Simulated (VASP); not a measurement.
Calculation: LDA (Ceperley-Alder, Perdew-Zunger), VASP's LDA PAW potentials (set 64) (plane waves; VASP).

VASP ran on this input.

POSCAR:
```
Li2O
2.3512870
  0.0000000000   1.0000000000   1.0000000000
  1.0000000000   0.0000000000   1.0000000000
  1.0000000000   1.0000000000   0.0000000000
Li O
2 1
Cartesian
  1.5000000000   1.5000000000   1.5000000000
  0.5000000000   0.5000000000   0.5000000000
  0.0000000000   0.0000000000   0.0000000000
```

KPOINTS:
```
Automatic mesh
0
Gamma
8 8 8
0 0 0
```

**INCAR**
```
ALGO = Normal
EDIFF = 1E-12
ENCUT = 400
ISIF = 2
ISMEAR = 0
LASPH = T
LCHARG = F
LREAL = F
LWAVE = F
NELM = 100
PREC = Accurate
SIGMA = 0.01
SYSTEM = Li2O
```

POTCAR, in this order: Li_sv O (LDA.64 set). Program: vasp_std.

What VASP printed:

### OUTCAR
```
 ion  position               nearest neighbor table
   1  0.750  0.750  0.750-   3 2.04   3 2.04   3 2.04   3 2.04   2 2.35   2 2.35   2 2.35   2 2.35
                             2 2.35   2 2.35
   2  0.250  0.250  0.250-   3 2.04   3 2.04   3 2.04   3 2.04   1 2.35   1 2.35   1 2.35   1 2.35
                             1 2.35   1 2.35
   3  0.000  0.000  0.000-   1 2.04   1 2.04   1 2.04   1 2.04   2 2.04   2 2.04   2 2.04   2 2.04
  LATTYP: Found a face centered cubic cell.
 ALAT       =     4.7025740000
 Subroutine PRICEL returns:
 Original cell was already a primitive cell.
 Subroutine GETGRP returns: Found 48 space group operations
The static configuration has the point symmetry O_h .
The dynamic configuration has the point symmetry O_h .
 Subroutine INISYM returns: Found 48 space group operations
 Subroutine IBZKPT returns following result:
 Found     29 irreducible k-points:

 Following reciprocal coordinates:
            Coordinates               Weight
  0.000000  0.000000  0.000000      1.000000
  0.125000  0.000000  0.000000      8.000000
  0.250000  0.000000  0.000000      8.000000
  0.375000  0.000000  0.000000      8.000000
  0.500000  0.000000  0.000000      4.000000
  0.125000  0.125000  0.000000      6.000000
  0.250000  0.125000  0.000000     24.000000
  0.375000  0.125000  0.000000     24.000000
  0.500000  0.125000  0.000000     24.000000
 -0.375000  0.125000  0.000000     24.000000
 -0.250000  0.125000  0.000000     24.000000
 -0.125000  0.125000  0.000000     12.000000
  0.250000  0.250000  0.000000      6.000000
  0.375000  0.250000  0.000000     24.000000
  0.500000  0.250000  0.000000     24.000000
 -0.375000  0.250000  0.000000     24.000000
 -0.250000  0.250000  0.000000     12.000000
  0.375000  0.375000  0.000000      6.000000
  0.500000  0.375000  0.000000     24.000000
 -0.375000  0.375000  0.000000     12.000000
  0.500000  0.500000  0.000000      3.000000
...
```

**OSZICAR**
```
...
DAV:  12    -0.157097868706E+02    0.92246E-06   -0.34153E-06   778   0.200E-02    0.208E-03
DAV:  13    -0.157097868494E+02    0.21142E-07   -0.45075E-07   804   0.639E-03    0.736E-04
DAV:  14    -0.157097868371E+02    0.12304E-07   -0.15737E-08   880   0.121E-03    0.188E-04
DAV:  15    -0.157097868348E+02    0.23529E-08   -0.33839E-09   684   0.501E-04    0.473E-05
DAV:  16    -0.157097868356E+02   -0.80092E-09   -0.95949E-11   736   0.100E-04    0.142E-05
DAV:  17    -0.157097868361E+02   -0.53240E-09   -0.15314E-11  1086   0.293E-05    0.532E-06
DAV:  18    -0.157097868360E+02    0.96634E-10   -0.15215E-12   856   0.811E-06    0.116E-06
DAV:  19    -0.157097868360E+02    0.51159E-11   -0.12697E-12   604   0.209E-06    0.619E-08
DAV:  20    -0.157097868360E+02   -0.59117E-11   -0.11414E-12   668   0.101E-06    0.432E-08
DAV:  21    -0.157097868361E+02   -0.28990E-10   -0.19688E-12   642   0.234E-07    0.262E-08
DAV:  22    -0.157097868360E+02    0.29672E-10    0.87094E-13   592   0.763E-08    0.157E-09
DAV:  23    -0.157097868360E+02    0.50022E-11   -0.28362E-12   564   0.225E-08    0.151E-09
DAV:  24    -0.157097868360E+02   -0.13642E-10   -0.19366E-13   628   0.894E-09    0.385E-10
DAV:  25    -0.157097868360E+02    0.46043E-10    0.10042E-12   528   0.393E-09    0.466E-10
DAV:  26    -0.157097868361E+02   -0.69463E-10    0.54987E-13   574   0.844E-10    0.903E-11
DAV:  27    -0.157097868360E+02    0.36152E-10    0.22507E-13   446   0.319E-10    0.203E-11
DAV:  28    -0.157097868360E+02   -0.29559E-11   -0.43313E-13   512   0.158E-10    0.513E-12
DAV:  29    -0.157097868361E+02   -0.51045E-10    0.54336E-13   552   0.923E-11    0.576E-12
DAV:  30    -0.157097868360E+02    0.56275E-10    0.21775E-13   390   0.396E-11    0.812E-13
DAV:  31    -0.157097868360E+02   -0.50022E-11    0.29819E-13   458   0.150E-11    0.594E-13
DAV:  32    -0.157097868360E+02   -0.21828E-10    0.15798E-13   404   0.332E-11    0.931E-14
DAV:  33    -0.157097868361E+02   -0.12733E-10   -0.21060E-13   412   0.174E-11    0.365E-13
DAV:  34    -0.157097868360E+02    0.29900E-10    0.45486E-13   528   0.110E-11    0.462E-13
DAV:  35    -0.157097868360E+02   -0.44338E-11    0.49433E-13   446   0.434E-11    0.469E-13
DAV:  36    -0.157097868360E+02   -0.98908E-11   -0.81527E-15   430   0.287E-11    0.538E-13
DAV:  37    -0.157097868360E+02    0.27171E-10   -0.10571E-12   358   0.319E-11    0.575E-13
DAV:  38    -0.157097868361E+02   -0.35698E-10   -0.40934E-13   422   0.212E-11    0.579E-13
DAV:  39    -0.157097868360E+02    0.18417E-10    0.30854E-13   438   0.288E-11    0.414E-13
DAV:  40    -0.157097868361E+02   -0.16939E-10   -0.10488E-13   374   0.156E-11    0.332E-13
DAV:  41    -0.157097868360E+02    0.50477E-10    0.12053E-13   550   0.123E-11    0.383E-13
DAV:  42    -0.157097868361E+02   -0.87766E-10   -0.62817E-13   334   0.631E-11    0.353E-13
DAV:  43    -0.157097868360E+02    0.81172E-10   -0.25672E-13   446   0.161E-11    0.285E-13
DAV:  44    -0.157097868360E+02   -0.23306E-10   -0.36090E-14   452   0.334E-11    0.351E-13
DAV:  45    -0.157097868360E+02    0.21600E-10   -0.63950E-13   406   0.264E-11    0.356E-13
DAV:  46    -0.157097868360E+02   -0.30809E-10   -0.56096E-13   466   0.309E-11    0.342E-13
DAV:  47    -0.157097868360E+02    0.24784E-10    0.27666E-13   446   0.345E-11    0.323E-13
DAV:  48    -0.157097868360E+02   -0.21373E-10    0.54727E-13   402   0.436E-11    0.306E-13
DAV:  49    -0.157097868360E+02    0.24784E-10   -0.11970E-13   440   0.212E-11    0.316E-13
DAV:  50    -0.157097868360E+02   -0.31946E-10   -0.43451E-13   398   0.406E-11    0.226E-13
DAV:  51    -0.157097868360E+02    0.14779E-11    0.41876E-13   456   0.190E-11    0.226E-13
DAV:  52    -0.157097868360E+02    0.39222E-10    0.10069E-13   398   0.232E-11    0.150E-13
DAV:  53    -0.157097868360E+02   -0.25580E-10    0.20375E-13   504   0.103E-11    0.230E-13
DAV:  54    -0.157097868360E+02    0.14779E-10   -0.14849E-13   486   0.413E-11    0.262E-13
DAV:  55    -0.157097868360E+02   -0.17053E-10    0.81461E-13   432   0.476E-11    0.260E-13
DAV:  56    -0.157097868360E+02    0.16939E-10    0.19544E-13   374   0.300E-11    0.764E-14
DAV:  57    -0.157097868360E+02   -0.29559E-11   -0.60714E-14   384   0.196E-11    0.555E-14
DAV:  58    -0.157097868361E+02   -0.54229E-10    0.22259E-13   430   0.232E-11    0.186E-13
DAV:  59    -0.157097868360E+02    0.39449E-10    0.11494E-13   432   0.218E-11    0.144E-13
DAV:  60    -0.157097868360E+02    0.72760E-11   -0.41429E-14   494   0.262E-11    0.119E-13
DAV:  61    -0.157097868360E+02    0.28194E-10    0.12585E-13   368   0.223E-11    0.166E-13
DAV:  62    -0.157097868361E+02   -0.62528E-10   -0.47992E-13   420   0.154E-11    0.171E-13
DAV:  63    -0.157097868361E+02    0.68212E-11   -0.57679E-14   360   0.340E-11    0.131E-13
DAV:  64    -0.157097868360E+02    0.40473E-10   -0.70848E-13   438   0.218E-11    0.108E-13
DAV:  65    -0.157097868360E+02    0.10800E-10    0.44245E-13   480   0.262E-11    0.210E-13
DAV:  66    -0.157097868360E+02   -0.35925E-10   -0.14907E-13   408   0.271E-11    0.105E-13
DAV:  67    -0.157097868360E+02   -0.37517E-11   -0.12944E-14   408   0.184E-11    0.752E-14
DAV:  68    -0.157097868360E+02    0.14779E-10    0.20234E-13   432   0.245E-11    0.154E-13
DAV:  69    -0.157097868360E+02   -0.84128E-11   -0.19403E-13   424   0.192E-11    0.142E-13
DAV:  70    -0.157097868360E+02   -0.30695E-11   -0.49587E-13   432   0.107E-11    0.109E-13
DAV:  71    -0.157097868360E+02    0.40700E-10    0.45330E-13   392   0.149E-11    0.108E-13
DAV:  72    -0.157097868360E+02   -0.33765E-10   -0.15194E-13   448   0.183E-11    0.539E-14
DAV:  73    -0.157097868360E+02   -0.29559E-11    0.10158E-12   360   0.164E-11    0.192E-13
DAV:  74    -0.157097868360E+02   -0.56843E-11    0.10124E-14   440   0.319E-11    0.148E-13
DAV:  75    -0.157097868360E+02    0.16939E-10   -0.10020E-13   408   0.296E-11    0.100E-13
DAV:  76    -0.157097868360E+02    0.40927E-11   -0.27896E-13   392   0.116E-11    0.869E-14
DAV:  77    -0.157097868360E+02   -0.15689E-10   -0.10549E-12   320   0.189E-11    0.937E-14
DAV:  78    -0.157097868361E+02   -0.20805E-10    0.91375E-14   392   0.789E-12    0.120E-13
DAV:  79    -0.157097868360E+02    0.46157E-10    0.96840E-13   496   0.312E-11    0.184E-13
DAV:  80    -0.157097868360E+02   -0.96634E-11   -0.11372E-13   422   0.299E-11    0.656E-14
DAV:  81    -0.157097868360E+02    0.13415E-10   -0.86534E-13   384   0.219E-11    0.109E-13
DAV:  82    -0.157097868360E+02    0.31150E-10   -0.33740E-13   406   0.218E-11    0.982E-14
DAV:  83    -0.157097868360E+02   -0.55252E-10    0.20678E-13   442   0.266E-11    0.791E-14
DAV:  84    -0.157097868360E+02    0.47748E-11   -0.23213E-15   418   0.261E-11    0.148E-13
DAV:  85    -0.157097868360E+02   -0.17963E-10   -0.22852E-13   386   0.261E-11    0.159E-13
DAV:  86    -0.157097868360E+02    0.14211E-10    0.39780E-13   378   0.239E-11    0.116E-13
DAV:  87    -0.157097868361E+02   -0.27853E-10    0.15963E-13   386   0.217E-11    0.128E-13
DAV:  88    -0.157097868360E+02    0.21714E-10   -0.49957E-14   330   0.188E-11    0.759E-14
DAV:  89    -0.157097868360E+02    0.11937E-10    0.13205E-13   362   0.183E-11    0.123E-13
DAV:  90    -0.157097868360E+02    0.87539E-11    0.13877E-13   394   0.119E-11    0.120E-13
DAV:  91    -0.157097868360E+02    0.30013E-10   -0.13632E-12   402   0.204E-11    0.105E-13
DAV:  92    -0.157097868361E+02   -0.76511E-10   -0.59561E-13   370   0.187E-11    0.894E-14
DAV:  93    -0.157097868360E+02    0.50022E-10    0.14940E-14   442   0.115E-11    0.935E-14
DAV:  94    -0.157097868360E+02   -0.16485E-10    0.50496E-13   346   0.263E-11    0.736E-14
DAV:  95    -0.157097868360E+02   -0.62528E-11    0.34010E-13   466   0.153E-11    0.910E-14
DAV:  96    -0.157097868360E+02    0.23192E-10    0.99245E-14   434   0.196E-11    0.103E-13
DAV:  97    -0.157097868360E+02   -0.22396E-10   -0.42012E-13   402   0.275E-11    0.781E-14
DAV:  98    -0.157097868360E+02    0.32855E-10   -0.37937E-13   434   0.247E-11    0.205E-13
DAV:  99    -0.157097868360E+02    0.14893E-10   -0.30877E-13   362   0.387E-11    0.963E-14
DAV: 100    -0.157097868360E+02   -0.66848E-10   -0.57190E-13   426   0.144E-11
   1 F= -.15709787E+02 E0= -.15709787E+02  d E =-.372182E-75
```

### OUTCAR
```
------------------------ aborting loop EDIFF was not reached (unconverged)  ----------------------------
  FORCE on cell =-STRESS in cart. coord.  units (eV):
  Direction    XX          YY          ZZ          XY          YZ          ZX
  --------------------------------------------------------------------------------------
  Total       -2.8396903     -2.8396903     -2.8396903      0.0000000      0.0000000     -0.0000000
  in kB     -174.9986277   -174.9986277   -174.9986277      0.0000000      0.0000000     -0.0000000
  external PRESSURE =    -174.9986277 kB  Pullay stress =       0.0000000 kB
  volume of cell :       26.00
      direct lattice vectors                 reciprocal lattice vectors
     0.000000000  2.351287000  2.351287000    -0.212649498  0.212649498  0.212649498
     2.351287000  0.000000000  2.351287000     0.212649498 -0.212649498  0.212649498
     2.351287000  2.351287000  0.000000000     0.212649498  0.212649498 -0.212649498
 POSITION                                       TOTAL-FORCE (eV/Angst)
 -----------------------------------------------------------------------------------
      3.52693      3.52693      3.52693         0.000000      0.000000     -0.000000
      1.17564      1.17564      1.17564        -0.000000     -0.000000      0.000000
      0.00000      0.00000      0.00000        -0.000000     -0.000000     -0.000000
 -----------------------------------------------------------------------------------
    total drift:                               -0.000000      0.000000      0.000000
  FREE ENERGIE OF THE ION-ELECTRON SYSTEM (eV)
  ---------------------------------------------------
  free  energy   TOTEN  =       -15.7097868360 eV

  energy  without entropy=      -15.7097868360  energy(sigma->0) =      -15.70978684
```
(Selected blocks of OUTCAR.)

stdout:
```
...
DAV:  81    -0.157097868360E+02    0.13415E-10   -0.86534E-13   384   0.219E-11    0.109E-13
DAV:  82    -0.157097868360E+02    0.31150E-10   -0.33740E-13   406   0.218E-11    0.982E-14
DAV:  83    -0.157097868360E+02   -0.55252E-10    0.20678E-13   442   0.266E-11    0.791E-14
DAV:  84    -0.157097868360E+02    0.47748E-11   -0.23213E-15   418   0.261E-11    0.148E-13
DAV:  85    -0.157097868360E+02   -0.17963E-10   -0.22852E-13   386   0.261E-11    0.159E-13
DAV:  86    -0.157097868360E+02    0.14211E-10    0.39780E-13   378   0.239E-11    0.116E-13
DAV:  87    -0.157097868361E+02   -0.27853E-10    0.15963E-13   386   0.217E-11    0.128E-13
DAV:  88    -0.157097868360E+02    0.21714E-10   -0.49957E-14   330   0.188E-11    0.759E-14
DAV:  89    -0.157097868360E+02    0.11937E-10    0.13205E-13   362   0.183E-11    0.123E-13
DAV:  90    -0.157097868360E+02    0.87539E-11    0.13877E-13   394   0.119E-11    0.120E-13
DAV:  91    -0.157097868360E+02    0.30013E-10   -0.13632E-12   402   0.204E-11    0.105E-13
DAV:  92    -0.157097868361E+02   -0.76511E-10   -0.59561E-13   370   0.187E-11    0.894E-14
DAV:  93    -0.157097868360E+02    0.50022E-10    0.14940E-14   442   0.115E-11    0.935E-14
DAV:  94    -0.157097868360E+02   -0.16485E-10    0.50496E-13   346   0.263E-11    0.736E-14
DAV:  95    -0.157097868360E+02   -0.62528E-11    0.34010E-13   466   0.153E-11    0.910E-14
DAV:  96    -0.157097868360E+02    0.23192E-10    0.99245E-14   434   0.196E-11    0.103E-13
DAV:  97    -0.157097868360E+02   -0.22396E-10   -0.42012E-13   402   0.275E-11    0.781E-14
DAV:  98    -0.157097868360E+02    0.32855E-10   -0.37937E-13   434   0.247E-11    0.205E-13
DAV:  99    -0.157097868360E+02    0.14893E-10   -0.30877E-13   362   0.387E-11    0.963E-14
DAV: 100    -0.157097868360E+02   -0.66848E-10   -0.57190E-13   426   0.144E-11

 -----------------------------------------------------------------------------
|                                                                             |
|           W    W    AA    RRRRR   N    N  II  N    N   GGGG   !!!           |
|           W    W   A  A   R    R  NN   N  II  NN   N  G    G  !!!           |
|           W    W  A    A  R    R  N N  N  II  N N  N  G       !!!           |
|           W WW W  AAAAAA  RRRRR   N  N N  II  N  N N  G  GGG   !            |
|           WW  WW  A    A  R   R   N   NN  II  N   NN  G    G                |
|           W    W  A    A  R    R  N    N  II  N    N   GGGG   !!!           |
|                                                                             |
|     The electronic self-consistency was not achieved in the given           |
|     number of steps (NELM). The forces and other quantities evaluated       |
|     might not be reliable so examine the results carefully. If you find     |
|     spurious results, we suggest increasing NELM, if you were close to      |
|     convergence or switching to a different ALGO or adjusting the           |
|     density mixing parameters otherwise.                                    |
|                                                                             |
 -----------------------------------------------------------------------------

   1 F= -.15709787E+02 E0= -.15709787E+02  d E =-.372182E-75
```

VASP reports no convergence only because EDIFF = 1E-12 lies below the rounding noise of the energy. The energy itself settled early in the run, and the later steps only scatter around it, so a higher NELM would not help; a looser EDIFF would.

At this cut-off the stress carries a Pulay error, which pulls relaxed volumes low.

The structure comes from a computed database's Li2O entry; how it stands against other phases isn't given here. The cell was not relaxed at this level. The run is one of a series of settings (EDIFF = 1E-12 against the base run), some of them coarse on purpose.
